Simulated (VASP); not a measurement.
All values below come from PBE GGA, VASP's PBE PAW potentials (set 64) (plane waves; VASP 6.6.1).

VASP ran on this input.

### INCAR
```
SYSTEM  =  Pd
PREC  =  Accurate; ENCUT  =  700; LREAL  =  .FALSE.
LASPH  =  .TRUE.
EDIFF  =  1E-6; NELM  =  100; ALGO  =  Normal
LMAXMIX  =  4
ISMEAR  =  1; SIGMA  =  0.1
GGA  =  PE
ISIF  =  2
LWAVE  =  .FALSE.; LCHARG  =  .FALSE.
```

**KPOINTS**
```
kpoints
0
G
 15 15 15
```

**POSCAR**
```
Pd
1.0
  0.0000000000   1.9198850000   1.9338420000
  1.9153160000   0.0000000000   1.9338420000
  1.9153160000   1.9198850000   0.0000000000
Pd
1
direct
  0.0000000000   0.0000000000   0.0000000000
```

POTCAR, in this order: Pd (PBE.64 set). Program: vasp_std.

Output

OSZICAR:
```
       N       E                     dE             d eps       ncg     rms          rms(c)
DAV:   1     0.479192365301E+02    0.47919E+02   -0.64536E+03  9240   0.135E+03
DAV:   2    -0.501885982478E+01   -0.52938E+02   -0.51654E+02  9847   0.220E+02
DAV:   3    -0.546251358661E+01   -0.44365E+00   -0.44052E+00 10630   0.235E+01
DAV:   4    -0.546477018774E+01   -0.22566E-02   -0.22564E-02 10584   0.154E+00
DAV:   5    -0.546479525141E+01   -0.25064E-04   -0.25063E-04 10653   0.141E-01    0.862E+00
DAV:   6    -0.519648986982E+01    0.26831E+00   -0.11483E+00  9461   0.102E+01    0.424E+00
DAV:   7    -0.518151461504E+01    0.14975E-01   -0.17124E-02 10485   0.118E+00    0.211E+00
DAV:   8    -0.517712770697E+01    0.43869E-02   -0.12615E-03 10166   0.317E-01    0.793E-02
DAV:   9    -0.517712594180E+01    0.17652E-05   -0.83466E-06 11278   0.335E-02    0.122E-02
DAV:  10    -0.517713045627E+01   -0.45145E-05   -0.18098E-06 10397   0.140E-02    0.344E-03
DAV:  11    -0.517713020582E+01    0.25045E-06   -0.31460E-08  4950   0.174E-03
   1 F= -.51771302E+01 E0= -.51774129E+01  d E =0.848073E-03
```

OUTCAR:
```
------------------------ aborting loop because EDIFF is reached ----------------------------------------
  FORCE on cell =-STRESS in cart. coord.  units (eV):
  Direction    XX          YY          ZZ          XY          YZ          ZX
  --------------------------------------------------------------------------------------
  Total        1.3357058      1.3212544      1.2662396      0.0000000      0.0000000      0.0000000
  in kB      150.4716707    148.8436756    142.6460815      0.0000000      0.0000000      0.0000000
  external PRESSURE =     147.3204759 kB  Pullay stress =       0.0000000 kB
  volume of cell :       14.22
      direct lattice vectors                 reciprocal lattice vectors
     0.000000000  1.919885000  1.933842000    -0.261053529  0.260432265  0.258552664
     1.915316000  0.000000000  1.933842000     0.261053529 -0.260432265  0.258552664
     1.915316000  1.919885000  0.000000000     0.261053529  0.260432265 -0.258552664
 POSITION                                       TOTAL-FORCE (eV/Angst)
 -----------------------------------------------------------------------------------
      0.00000      0.00000      0.00000         0.000000     -0.000000      0.000000
 -----------------------------------------------------------------------------------
    total drift:                               -0.000000      0.000000      0.000000
  FREE ENERGIE OF THE ION-ELECTRON SYSTEM (eV)
  ---------------------------------------------------
  free  energy   TOTEN  =        -5.1771302058 eV

  energy  without entropy=       -5.1779782789  energy(sigma->0) =       -5.17741290
```
(Selected blocks of OUTCAR.)

**OUTCAR**
```
 val. band max:       10.3840360495   @ k =   0.4667   0.0000   0.0667

 cond. band min:      10.3914580229   @ k =  -0.4000   0.0667   0.0667


 Fermi energy:        10.3885341648

 k-point     1 :       0.0000    0.0000    0.0000
  band No.  band energies     occupation
      1       2.9859      2.00000
      2       7.3418      2.00000
      3       7.4118      2.00000
      4       7.4346      2.00000
      5       9.0601      2.00000
      6       9.1523      2.00000
      7      27.6153      0.00000
      8      32.4612      0.00000
      9      32.6829      0.00000

 k-point     2 :       0.0667    0.0000    0.0000
  band No.  band energies     occupation
      1       3.1526      2.00000
      2       7.3224      2.00000
      3       7.4384      2.00000
      4       7.4841      2.00000
      5       9.0332      2.00000
      6       9.1218      2.00000
      7      27.8031      0.00000
      8      31.5567      0.00000
      9      32.7391      0.00000

 k-point     3 :       0.1333   -0.0000    0.0000
  band No.  band energies     occupation
      1       3.6231      2.00000
      2       7.1964      2.00000
      3       7.5701      2.00000
      4       7.6263      2.00000
      5       8.9926      2.00000
      6       9.0682      2.00000
      7      28.1584      0.00000
      8      29.6495      0.00000
      9      33.2998      0.00000

 k-point     4 :       0.2000   -0.0000    0.0000
  band No.  band energies     occupation
      1       4.2748      2.00000
      2       7.1479      2.00000
      3       7.6772      2.00000
      4       7.7445      2.00000
      5       9.0594      2.00000
      6       9.1089      2.00000
      7      26.9859      0.00000
      8      28.9117      0.00000
      9      34.0708      0.00000

 k-point     5 :       0.2667   -0.0000    0.0000
  band No.  band energies     occupation
      1       4.7993      2.00000
      2       7.5230      2.00000
      3       7.6450      2.00000
...
```

The compound is Pd in the fcc structure. The cell was not relaxed at this level: its lattice is slightly strained from cubic to face-centred orthorhombic and is under compression. The run is one of a series of settings (ENCUT = 700 against the base run), some of them coarse on purpose.
